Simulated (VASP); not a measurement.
# Lu2Se3 (P-3m1) in VASP: reference runs

Reference runs on Lu2Se3: the cell as given.

Everything below comes from runs of VASP 6.6.1. Logs are shortened: lines on timing, memory, paths and dates and some standing lists are left out, and cuts for length are marked.

### 1 The crystal as given

The structure is trigonal, space group P-3m1 (No. 164). The conventional cell has a = 4.051 Å, b = 4.051 Å, c = 10.605 Å, α = 90.00°, β = 90.00°, γ = 120.00°. Lu (site symmetry 3m) is surrounded by 6 Se at 2.71 to 2.99 Å. Se (site symmetry 3m) has 3 Lu at 2.71 Å as nearest neighbours. Se (site symmetry -3m) has 6 Lu at 2.99 Å as nearest neighbours.

The cell was built by a generator and needn't be a form met in nature.

### 2 Single point, PBE

Input file INCAR:

```
PREC     = Accurate       # precision mode
ENCUT    = 520            # plane-wave cutoff, eV
EDIFF    = 1E-7           # SCF threshold, eV
ISMEAR   = -1             # smearing method
SIGMA    = 0.05           # smearing width, eV
LREAL    = False          # projectors in reciprocal space
LASPH    = True           # aspherical terms in the spheres
NELM     = 100            # most SCF steps
ALGO     = Normal         # electronic algorithm
ISIF     = 2              # what is computed and relaxed
LWAVE    = False          # write WAVECAR
LCHARG   = False          # write CHGCAR
GGA      = PE             # functional
NBANDS   = 42             # bands
```

Input file KPOINTS:

```
regular mesh
0
Gamma
  8 8 3
```

Input file POSCAR:

```
Lu2Se3
1.0
    4.0505800000      0.0000000000      0.0000000000
   -2.0252900000      3.5079100000      0.0000000000
    0.0000000000      0.0000000000     10.6052000000
Lu Se
2 3
Direct
    0.6666700000      0.3333300000      0.1751900000
    0.3333300000      0.6666700000      0.8248100000
    0.6666700000      0.3333300000      0.6959900000
    0.3333300000      0.6666700000      0.3040100000
    0.0000000000      0.0000000000      0.0000000000
```

Potentials or basis: VASP PAW PBE potentials, release 64 (Lu, Se).

On the command line:

```sh
> cat potpaw_PBE.64/Lu/POTCAR potpaw_PBE.64/Se/POTCAR > POTCAR
> mpirun -np 1 vasp_std > vasp.out
```

OUTCAR:

```text
PREC = Accurate
   ENCUT = 520
   EDIFF = 1E-7
   ISMEAR = -1
   LREAL = False
   LASPH = True
   NELM = 100
   ISIF = 2
   GGA = PE

 ion  position               nearest neighbor table
   1  0.667  0.333  0.175-   4 2.71   4 2.71   4 2.71   5 2.99   5 2.99   5 2.99
   2  0.333  0.667  0.825-   3 2.71   3 2.71   3 2.71   5 2.99   5 2.99   5 2.99
   3  0.667  0.333  0.696-   2 2.71   2 2.71   2 2.71
   4  0.333  0.667  0.304-   1 2.71   1 2.71   1 2.71
   5  0.000  0.000  0.000-   1 2.99   2 2.99   1 2.99   2 2.99   1 2.99   2 2.99

  LATTYP: Found a hexagonal cell.
 ALAT       =     4.0505800000
 C/A-ratio  =     2.6181929501

  Lattice vectors:

 A1 = (   4.0505800000,   0.0000000000,   0.0000000000)
 A2 = (  -2.0252900000,   3.5079100000,   0.0000000000)
 A3 = (   0.0000000000,   0.0000000000,  10.6052000000)

Analysis of symmetry for initial positions (statically):
=====================================================================
 Subroutine PRICEL returns:
 Original cell was already a primitive cell.

 Routine SETGRP: Setting up the symmetry group for a
 hexagonal supercell.

 Subroutine GETGRP returns: Found  4 space group operations
 (whereof  4 operations were pure point group operations)
 out of a pool of 24 trial point group operations.

The static configuration has the point symmetry C_2h.

Analysis of symmetry for dynamics (positions and initial velocities):
=====================================================================
 Subroutine PRICEL returns:
 Original cell was already a primitive cell.

 Routine SETGRP: Setting up the symmetry group for a
 hexagonal supercell.

 Subroutine GETGRP returns: Found  4 space group operations
 (whereof  4 operations were pure point group operations)
 out of a pool of 24 trial point group operations.

The dynamic configuration has the point symmetry C_2h.

 Subroutine INISYM returns: Found  4 space group operations
 (whereof  4 operations are pure point group operations),
 and found     1 'primitive' translations

----------------------------------------------------------------------------------------

                                     Primitive cell

  volume of cell :     150.6900

  direct lattice vectors                    reciprocal lattice vectors
     4.050580000  0.000000000  0.000000000     0.246878225  0.142535014  0.000000000
    -2.025290000  3.507910000  0.000000000     0.000000000  0.285070027  0.000000000
     0.000000000  0.000000000 10.605200000     0.000000000  0.000000000  0.094293366

  length of vectors
     4.050580000  4.050584174 10.605200000     0.285070321  0.285070027  0.094293366

  position of ions in fractional coordinates (direct lattice)
     0.666670000  0.333330000  0.175190000
     0.333330000  0.666670000  0.824810000
     0.666670000  0.333330000  0.695990000
     0.333330000  0.666670000  0.304010000
     0.000000000  0.000000000  0.000000000

  ion indices of the primitive-cell ions
   primitive index   ion index
                 1           1
                 2           2
                 3           3
                 4           4
                 5           5

----------------------------------------------------------------------------------------

 KPOINTS: regular mesh

Automatic generation of k-mesh.
 Grid dimensions read from file:
 generate k-points for:    8    8    3

 Generating k-lattice:

  Cartesian coordinates                     Fractional coordinates (reciprocal lattice)
     0.030859778  0.017816877  0.000000000     0.125000000  0.000000000  0.000000000
     0.000000000  0.035633753  0.000000000     0.000000000  0.125000000  0.000000000
     0.000000000  0.000000000  0.031431122     0.000000000  0.000000000  0.333333333

  Length of vectors
     0.035633790  0.035633753  0.031431122

  Shift w.r.t. Gamma in fractional coordinates (k-lattice)
     0.000000000  0.000000000  0.000000000

 Subroutine IBZKPT returns following result:
 ===========================================

 Found     57 irreducible k-points:

 Following reciprocal coordinates:
            Coordinates               Weight
  0.000000  0.000000  0.000000      1.000000
  0.125000  0.000000  0.000000      4.000000
 -0.125000  0.125000  0.000000      2.000000
  0.250000  0.000000  0.000000      4.000000
 -0.250000  0.250000  0.000000      2.000000
  0.375000  0.000000  0.000000      4.000000
[... 16 lines left out ...]
  0.125000  0.000000  0.333333      4.000000
  0.000000  0.125000  0.333333      4.000000
 [... further k-points ...]
   k-points           NKPTS =     57   k-points in BZ     NKDIM =     57   number of bands    NBANDS=     42
   number of dos      NEDOS =    301   number of ions     NIONS =      5
   total plane-waves  NPLWV =  72000
   dimension x,y,z NGX =    30 NGY =   30 NGZ =   80
   dimension x,y,z NGXF=    60 NGYF=   60 NGZF=  160
   ions per type =               2   3
   NGX,Y,Z   is equivalent  to a cutoff of  12.31, 12.31, 12.54 a.u.
   NGXF,Y,Z  is equivalent  to a cutoff of  24.63, 24.63, 25.08 a.u.
 SYSTEM =  unknown system
   PREC   = accura    normal or accurate (medium, high low for compatibility)
   ISTART =      0    job   : 0-new  1-cont  2-samecut
   ICHARG =      2    charge: 1-file 2-atom 10-const
   ISPIN  =      1    spin polarized calculation?
   LNONCOLLINEAR =      F non collinear calculations
   LSORBIT =      F    spin-orbit coupling
   LASPH  =      T    aspherical Exc in radial PAW
   ENCUT  =  520.0 eV  38.22 Ry    6.18 a.u.   7.53  7.53 19.72*2*pi/ulx,y,z
   NELM   =    100;   NELMIN=  2; NELMDL= -5     # of ELM steps
   EDIFF  = 0.1E-06   stopping-criterion for ELM
   LREAL  =      F    real-space projection
   EDIFFG = 0.1E-05   stopping-criterion for IOM
   NSW    =      0    number of steps for IOM
   IBRION =     -1    ionic relax: 0-MD 1-quasi-New 2-CG
   NFREE  =      0    steps in history (QN), initial steepest desc. (CG)
   ISIF   =      2    stress and relaxation
   ISYM   =      2    0-nonsym 1-usesym 2-fastsym
   POTIM  = 0.5000    time-step for ionic-motion
   TEBEG  =    0.0;   TEEND  =   0.0 temperature during run
   PSTRESS=    0.0 pullay stress
   NELECT =      68.0000    total number of electrons
   NUPDOWN=      -1.0000    fix difference up-down
   EMIN   =  10.00;   EMAX   =-10.00  energy-range for DOS
   EFERMI =   0.00;   METHOD = LEGACY
   ISMEAR =    -1;   SIGMA  =   0.05  broadening in eV -4-tet -1-fermi 0-gaus
   EFERMI_NEDOS =   21; number of points for ismear=-14 and -15
   IALGO  =     38    algorithm
   IMIX   =      4    mixing-type and parameters
     AMIX     =   0.40;   BMIX     =  1.00
     AMIX_MAG =   1.60;   BMIX_MAG =  1.00
  volume/ion in A,a.u.               =      30.14       203.38
  Fermi-wavevector in a.u.,A,eV,Ry     =   1.255692  2.372913 21.453138  1.576761
  Thomas-Fermi vector in A             =   2.389436
   LORBIT       =      0    0 simple, 1 ext, 2 COOP (PROOUT), +10 PAW based schemes
   GGA     = PE    functional components
   LHFCALC =     F    Hartree Fock is set to
   AEXX    =    0.0000 exact exchange contribution
   IVDW    =     0    specifies the selected vdW correction
   LEPSILON=     F    determine dielectric tensor
   LRPA    =     F    only Hartree local field effects (RPA)
 non-spin polarized calculation
  energy-cutoff  :      520.00
  volume of cell :      150.69
 maximum number of plane-waves:      4083
   NGX = 15   NGY = 15   NGZ = 39

 number of electron      67.9999981 magnetization

 Free energy of the ion-electron system (eV)
  ---------------------------------------------------
  ext. energy  EPLUGINS =         0.00000000
  ---------------------------------------------------
  free energy    TOTEN  =       -28.23770183 eV

  energy without entropy =      -28.23770183  energy(sigma->0) =      -28.23770183

 E-fermi :   1.7791     XC(G=0):  -8.8932

 val. band max:        0.8183523554   @ k =  -0.1250   0.1250   0.0000
 cond. band min:       2.7271832101   @ k =   0.5000   0.0000   0.0000
 fundamental gap:      1.9088308548
 Fermi energy:         1.7790618339

 k-point     1 :       0.0000    0.0000    0.0000
  band No.  band energies     occupation
      1     -54.7099      2.00000
      2     -54.7095      2.00000
      3     -25.4695      2.00000
      4     -25.4399      2.00000
      5     -25.3315      2.00000
      6     -25.3314      2.00000
[... 34 lines left out ...]
     41       5.0568      0.00000
     42       5.9230      0.00000

 k-point     2 :       0.1250    0.0000    0.0000
  band No.  band energies     occupation
      1     -54.7096      2.00000
      2     -54.7092      2.00000
      3     -25.4653      2.00000
      4     -25.4383      2.00000
      5     -25.3461      2.00000
      6     -25.3442      2.00000
[... 34 lines left out ...]
     41       5.1900      0.00000
     42       6.0733      0.00000

 k-point     3 :      -0.1250    0.1250    0.0000
  band No.  band energies     occupation
      1     -54.7096      2.00000
      2     -54.7092      2.00000
      3     -25.4653      2.00000
      4     -25.4383      2.00000
      5     -25.3461      2.00000
      6     -25.3442      2.00000
[... 34 lines left out ...]
     41       5.1900      0.00000
     42       6.0750      0.00000

 k-point     4 :       0.2500    0.0000    0.0000
  band No.  band energies     occupation
      1     -54.7088      2.00000
      2     -54.7085      2.00000
      3     -25.4549      2.00000
      4     -25.4352      2.00000
      5     -25.3812      2.00000
      6     -25.3777      2.00000
[... 844 lines left out ...]
     41       5.2351      0.00000
     42       5.9418      0.00000

 k-point    23 :       0.1250    0.0000    0.3333
  band No.  band energies     occupation
      1     -54.7096      2.00000
      2     -54.7092      2.00000
      3     -25.4653      2.00000
      4     -25.4383      2.00000
      5     -25.3461      2.00000
      6     -25.3442      2.00000
[... 34 lines left out ...]
     41       5.4496      0.00000
     42       5.9644      0.00000

 k-point    24 :       0.0000    0.1250    0.3333
  band No.  band energies     occupation
      1     -54.7096      2.00000
      2     -54.7092      2.00000
      3     -25.4653      2.00000
      4     -25.4383      2.00000
      5     -25.3460      2.00000
      6     -25.3442      2.00000
[... 34 lines left out ...]
     41       5.5329      0.00000
     42       6.0844      0.00000

 [... further k-points ...]

------------------------ aborting loop because EDIFF is reached ----------------------------------------

  FORCE on cell =-STRESS in cart. coord.  units (eV):
  Direction    XX          YY          ZZ          XY          YZ          ZX
  --------------------------------------------------------------------------------------
  -------------------------------------------------------------------------------------
  Total        0.2296080      0.2299871      0.1853686      0.0003278     -0.0003153      0.0005462
  in kB        2.4412544      2.4452855      1.9708896      0.0034853     -0.0033525      0.0058073
  external PRESSURE =       2.2858098 kB  Pullay stress =       0.0000000 kB

 VOLUME and BASIS-vectors are now :
 -----------------------------------------------------------------------------
  energy-cutoff  :      520.00
  volume of cell :      150.69
      direct lattice vectors                 reciprocal lattice vectors
     4.050580000  0.000000000  0.000000000     0.246878225  0.142535014  0.000000000
    -2.025290000  3.507910000  0.000000000     0.000000000  0.285070027  0.000000000
     0.000000000  0.000000000 10.605200000     0.000000000  0.000000000  0.094293366

 POSITION                                       TOTAL-FORCE (eV/Angst)
 -----------------------------------------------------------------------------------
      2.02531      1.16929      1.85792        -0.000189      0.000109     -0.025038
     -0.00002      2.33862      8.74728         0.000189     -0.000109      0.025038
      2.02531      1.16929      7.38111        -0.000197      0.000114     -0.040715
     -0.00002      2.33862      3.22409         0.000197     -0.000114      0.040715
      0.00000      0.00000      0.00000         0.000000      0.000000      0.000000
 -----------------------------------------------------------------------------------
    total drift:                                0.000000     -0.000000      0.000000

  FREE ENERGIE OF THE ION-ELECTRON SYSTEM (eV)
  ---------------------------------------------------
  free  energy   TOTEN  =       -28.2377018341 eV

  energy  without entropy=      -28.2377018332  energy(sigma->0) =      -28.23770183
```

Run time: 3.8 min. Hardware: 1 thread of AMD EPYC 9R45 (Zen 5), shared host; peak memory 0.43 GiB.

Results:

| Property | Result |
| --- | --- |
| Free energy | -28.2377 eV |
| Pressure | 0.2 GPa |
| Largest force | 0.041 eV/Å |
| Band gap on the k mesh | 1.91 eV, indirect (least direct gap 2.55 eV) |

Forces in eV/Å, atoms in the order of the input:
```
Lu   0.000  0.000 -0.025
Lu   0.000  0.000  0.025
Se   0.000  0.000 -0.041
Se   0.000  0.000  0.041
Se   0.000  0.000  0.000
```

Caveat: spin-orbit coupling is left out, which moves the levels of the heavy elements; an odd mesh through Γ misses points on the zone boundary, where band edges often lie; this functional lacks dispersion, which binds the layers, so the pressure and a relaxed spacing across them are unreliable.
